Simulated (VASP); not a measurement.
# SbAs (rocksalt type) (Fm-3m) in VASP: notebook

SbAs (rocksalt type) is run at these levels: PBE; tasks: electric field gradients, single point.

Everything below comes from runs of VASP 6.6.1. Logs are shortened: lines on timing, memory, paths and dates and some standing lists are left out, and cuts for length are marked.

**1. The cell of the first run**

The structure is cubic, space group Fm-3m (No. 225). The conventional cell has a = 5.906 Å, b = 5.906 Å, c = 5.906 Å, α = 90.00°, β = 90.00°, γ = 90.00°. Within 3.9 Å of Sb (site symmetry m-3m) lie 6 As at 2.95 Å. Within 3.9 Å of As (site symmetry m-3m) lie 6 Sb at 2.95 Å.

**2. Electric field gradients, PBE (25.74 Å³/atom)**

Contents of INCAR:

```
SYSTEM = SbAs
ALGO = Normal ; EDIFF = 1E-8
ENCUT = 400 ; GGA = PE
GGA_COMPAT = .False. ; ISIF = 2
ISMEAR = -1 ; LASPH = .True.
LCHARG = .False. ; LEFG = .True.
LREAL = .False. ; LWAVE = .False.
NBANDS = 12 ; NELM = 120
PREC = Accurate ; SIGMA = 0.05
```

Contents of KPOINTS:

```
k-points
0
Gamma
  11 11 11
  0 0 0
```

Contents of POSCAR:

```
SbAs
1.0
    0.0000000000      2.9527621734      2.9527621734
    2.9527621734      0.0000000000      2.9527621734
    2.9527621734      2.9527621734      0.0000000000
Sb As
1 1
Direct
    0.0000000000      0.0000000000      0.0000000000
    0.5000000000      0.5000000000      0.5000000000
```

Potentials or basis: VASP PAW PBE potentials, release 64 (Sb, As).

On the command line:

```
cat potpaw_PBE.64/Sb/POTCAR potpaw_PBE.64/As/POTCAR > POTCAR
mpirun -np 1 vasp_std > vasp.out
```

OUTCAR:

```text
SYSTEM = SbAs
   EDIFF = 1E-8
   ENCUT = 400
   GGA = PE
   ISIF = 2
   ISMEAR = -1
   LASPH = .True.
   LREAL = .False.
   NELM = 120
   PREC = Accurate

 ion  position               nearest neighbor table
   1  0.000  0.000  0.000-   2 2.95   2 2.95   2 2.95   2 2.95   2 2.95   2 2.95
   2  0.500  0.500  0.500-   1 2.95   1 2.95   1 2.95   1 2.95   1 2.95   1 2.95

  LATTYP: Found a face centered cubic cell.
 ALAT       =     5.9055243468

  Lattice vectors:

 A1 = (   0.0000000000,   2.9527621734,   2.9527621734)
 A2 = (   2.9527621734,   0.0000000000,   2.9527621734)
 A3 = (   2.9527621734,   2.9527621734,   0.0000000000)

Analysis of symmetry for initial positions (statically):
=====================================================================
 Subroutine PRICEL returns:
 Original cell was already a primitive cell.

 Routine SETGRP: Setting up the symmetry group for a
 face centered cubic supercell.

 Subroutine GETGRP returns: Found 48 space group operations
 (whereof 48 operations were pure point group operations)
 out of a pool of 48 trial point group operations.

The static configuration has the point symmetry O_h .

Analysis of symmetry for dynamics (positions and initial velocities):
=====================================================================
 Subroutine PRICEL returns:
 Original cell was already a primitive cell.

 Routine SETGRP: Setting up the symmetry group for a
 face centered cubic supercell.

 Subroutine GETGRP returns: Found 48 space group operations
 (whereof 48 operations were pure point group operations)
 out of a pool of 48 trial point group operations.

The dynamic configuration has the point symmetry O_h .

 Subroutine INISYM returns: Found 48 space group operations
 (whereof 48 operations are pure point group operations),
 and found     1 'primitive' translations

----------------------------------------------------------------------------------------

                                     Primitive cell

  volume of cell :      51.4891

  direct lattice vectors                    reciprocal lattice vectors
     0.000000000  2.952762173  2.952762173    -0.169332974  0.169332974  0.169332974
     2.952762173  0.000000000  2.952762173     0.169332974 -0.169332974  0.169332974
     2.952762173  2.952762173  0.000000000     0.169332974  0.169332974 -0.169332974

  length of vectors
     4.175836312  4.175836312  4.175836312     0.293293314  0.293293314  0.293293314

  position of ions in fractional coordinates (direct lattice)
     0.000000000  0.000000000  0.000000000
     0.500000000  0.500000000  0.500000000

  ion indices of the primitive-cell ions
   primitive index   ion index
                 1           1
                 2           2

----------------------------------------------------------------------------------------

 KPOINTS: k-points

Automatic generation of k-mesh.
 Grid dimensions read from file:
 generate k-points for:   11   11   11

 Generating k-lattice:

  Cartesian coordinates                     Fractional coordinates (reciprocal lattice)
    -0.015393907  0.015393907  0.015393907     0.090909091  0.000000000  0.000000000
     0.015393907 -0.015393907  0.015393907     0.000000000  0.090909091  0.000000000
     0.015393907  0.015393907 -0.015393907     0.000000000  0.000000000  0.090909091

  Length of vectors
     0.026663029  0.026663029  0.026663029

  Shift w.r.t. Gamma in fractional coordinates (k-lattice)
     0.000000000  0.000000000  0.000000000

 Subroutine IBZKPT returns following result:
 ===========================================

 Found     56 irreducible k-points:

 Following reciprocal coordinates:
            Coordinates               Weight
  0.000000  0.000000  0.000000      1.000000
  0.090909  0.000000  0.000000      8.000000
  0.181818  0.000000  0.000000      8.000000
  0.272727  0.000000  0.000000      8.000000
  0.363636  0.000000  0.000000      8.000000
  0.454545  0.000000  0.000000      8.000000
[... 16 lines left out ...]
 -0.272727  0.181818  0.000000     24.000000
 -0.181818  0.181818  0.000000     12.000000
 [... further k-points ...]
   k-points           NKPTS =     56   k-points in BZ     NKDIM =     56   number of bands    NBANDS=     12
   number of dos      NEDOS =    301   number of ions     NIONS =      2
   total plane-waves  NPLWV =  21952
   dimension x,y,z NGX =    28 NGY =   28 NGZ =   28
   dimension x,y,z NGXF=    56 NGYF=   56 NGZF=   56
   ions per type =               1   1
   NGX,Y,Z   is equivalent  to a cutoff of  11.15, 11.15, 11.15 a.u.
   NGXF,Y,Z  is equivalent  to a cutoff of  22.29, 22.29, 22.29 a.u.
 SYSTEM =  SbAs
   PREC   = accura    normal or accurate (medium, high low for compatibility)
   ISTART =      0    job   : 0-new  1-cont  2-samecut
   ICHARG =      2    charge: 1-file 2-atom 10-const
   ISPIN  =      1    spin polarized calculation?
   LNONCOLLINEAR =      F non collinear calculations
   LSORBIT =      F    spin-orbit coupling
   LASPH  =      T    aspherical Exc in radial PAW
   ENCUT  =  400.0 eV  29.40 Ry    5.42 a.u.   6.81  6.81  6.81*2*pi/ulx,y,z
   NELM   =    120;   NELMIN=  2; NELMDL= -5     # of ELM steps
   EDIFF  = 0.1E-07   stopping-criterion for ELM
   LREAL  =      F    real-space projection
   EDIFFG = 0.1E-06   stopping-criterion for IOM
   NSW    =      0    number of steps for IOM
   IBRION =     -1    ionic relax: 0-MD 1-quasi-New 2-CG
   NFREE  =      0    steps in history (QN), initial steepest desc. (CG)
   ISIF   =      2    stress and relaxation
   ISYM   =      2    0-nonsym 1-usesym 2-fastsym
   POTIM  = 0.5000    time-step for ionic-motion
   TEBEG  =    0.0;   TEEND  =   0.0 temperature during run
   PSTRESS=    0.0 pullay stress
   NELECT =      10.0000    total number of electrons
   NUPDOWN=      -1.0000    fix difference up-down
   EMIN   =  10.00;   EMAX   =-10.00  energy-range for DOS
   EFERMI =   0.00;   METHOD = LEGACY
   ISMEAR =    -1;   SIGMA  =   0.05  broadening in eV -4-tet -1-fermi 0-gaus
   EFERMI_NEDOS =   21; number of points for ismear=-14 and -15
   IALGO  =     38    algorithm
   IMIX   =      4    mixing-type and parameters
     AMIX     =   0.40;   BMIX     =  1.00
     AMIX_MAG =   1.60;   BMIX_MAG =  1.00
  volume/ion in A,a.u.               =      25.74       173.73
  Fermi-wavevector in a.u.,A,eV,Ry     =   0.948061  1.791576 12.229189  0.898820
  Thomas-Fermi vector in A             =   2.076214
   LORBIT       =      0    0 simple, 1 ext, 2 COOP (PROOUT), +10 PAW based schemes
   GGA     = PE    functional components
   LHFCALC =     F    Hartree Fock is set to
   AEXX    =    0.0000 exact exchange contribution
   IVDW    =     0    specifies the selected vdW correction
   LEPSILON=     F    determine dielectric tensor
   LRPA    =     F    only Hartree local field effects (RPA)
 non-spin polarized calculation
  energy-cutoff  :      400.00
  volume of cell :       51.49
 maximum number of plane-waves:       950
   NGX = 13   NGY = 13   NGZ = 13

 number of electron      10.0000000 magnetization

 number of electron       9.9999997 magnetization

 Free energy of the ion-electron system (eV)
  ---------------------------------------------------
  ext. energy  EPLUGINS =         0.00000000
  ---------------------------------------------------
  free energy    TOTEN  =        -8.70593190 eV

  energy without entropy =       -8.70025362  energy(sigma->0) =       -8.70309276

 E-fermi :   6.2289     XC(G=0):  -9.8023

 val. band max:        6.2279365925   @ k =  -0.3636   0.0909   0.0000
 cond. band min:       6.2499582931   @ k =  -0.2727   0.0909   0.0000
 fundamental gap:      0.0220217006
 Fermi energy:         6.2289447311

 k-point     1 :       0.0000    0.0000    0.0000
  band No.  band energies     occupation
      1      -7.0403      2.00000
      2       1.0692      2.00000
      3       4.5441      2.00000
      4       4.5441      2.00000
      5       4.5441      2.00000
      6       9.8050      0.00000
      7       9.8050      0.00000
      8       9.8050      0.00000
      9      11.6243      0.00000
     10      11.6243      0.00000
     11      11.6243      0.00000
     12      13.8365      0.00000
[... 331 lines left out ...]
 k-point    24 :      -0.1818    0.1818    0.0000
  band No.  band energies     occupation
      1      -6.0646      2.00000
      2      -1.4101      2.00000
      3       2.9933      2.00000
      4       5.5679      2.00000
      5       6.4832      0.01229
      6       6.5043      0.00807
      7       6.6243      0.00074
      8      10.4644      0.00000
      9      11.8647      0.00000
     10      12.6263      0.00000
     11      15.0551      0.00000
     12      15.2379      0.00000

 [... further k-points ...]

------------------------ aborting loop because EDIFF is reached ----------------------------------------

  FORCE on cell =-STRESS in cart. coord.  units (eV):
  Direction    XX          YY          ZZ          XY          YZ          ZX
  --------------------------------------------------------------------------------------
  -------------------------------------------------------------------------------------
  Total       -0.5978175     -0.5978175     -0.5978175      0.0000000      0.0000000      0.0000000
  in kB      -18.6021789    -18.6021789    -18.6021789      0.0000000      0.0000000      0.0000000
  external PRESSURE =     -18.6021789 kB  Pullay stress =       0.0000000 kB

 VOLUME and BASIS-vectors are now :
 -----------------------------------------------------------------------------
  energy-cutoff  :      400.00
  volume of cell :       51.49
      direct lattice vectors                 reciprocal lattice vectors
     0.000000000  2.952762173  2.952762173    -0.169332974  0.169332974  0.169332974
     2.952762173  0.000000000  2.952762173     0.169332974 -0.169332974  0.169332974
     2.952762173  2.952762173  0.000000000     0.169332974  0.169332974 -0.169332974

 POSITION                                       TOTAL-FORCE (eV/Angst)
 -----------------------------------------------------------------------------------
      0.00000      0.00000      0.00000         0.000000      0.000000     -0.000000
      2.95276      2.95276      2.95276         0.000000     -0.000000      0.000000
 -----------------------------------------------------------------------------------
    total drift:                                0.000000      0.000000      0.000000

  FREE ENERGIE OF THE ION-ELECTRON SYSTEM (eV)
  ---------------------------------------------------
  free  energy   TOTEN  =        -8.7059319020 eV

  energy  without entropy=       -8.7002536249  energy(sigma->0) =       -8.70309276

 Electric field gradients (V/A^2)
---------------------------------------------------------------------
 ion       V_xx      V_yy      V_zz      V_xy      V_xz      V_yz
---------------------------------------------------------------------
   1      -0.000    -0.000    -0.000     0.000     0.000     0.000
   2       0.000    -0.000    -0.000    -0.000    -0.000    -0.000
---------------------------------------------------------------------

 Electric field gradients after diagonalization (V/A^2)
 (convention: |V_zz| > |V_xx| > |V_yy|)
----------------------------------------------------------------------
 ion       V_xx      V_yy      V_zz     asymmetry (V_yy - V_xx)/ V_zz
----------------------------------------------------------------------
   1      -0.000    -0.000     0.000       0.000
   2       0.000     0.000    -0.000       0.000
----------------------------------------------------------------------

           NMR quadrupolar parameters

 Cq : quadrupolar parameter    Cq=e*Q*V_zz/h
 eta: asymmetry parameters     (V_yy - V_xx)/ V_zz
 Q  : nuclear electric quadrupole moment in mb (millibarn)
----------------------------------------------------------------------
 ion       Cq(MHz)       eta       Q (mb)
----------------------------------------------------------------------
   1       0.000       0.000       1.000
   2      -0.000       0.000       1.000
----------------------------------------------------------------------
```

Wall time 42 s (1 thread of Intel Xeon 8481C, shared host); peak memory 0.17 GiB.

Results:

```
Free energy                             : -8.7059 eV
Pressure                                : -1.9 GPa
Band gap on the k mesh                  : zero (bands 5 and 6 overlap by 0.33 eV)
Largest electric field gradient by atom : under 0.05 V/Å² on every atom
```

Caveat: semilocal functionals underestimate gaps, and a narrow one can read as zero; spin-orbit coupling is left out, which moves the levels of the heavy elements.

[end of part 1 of 3]

The gap in the log of VASP goes by the Fermi energy; the results here count the filled bands.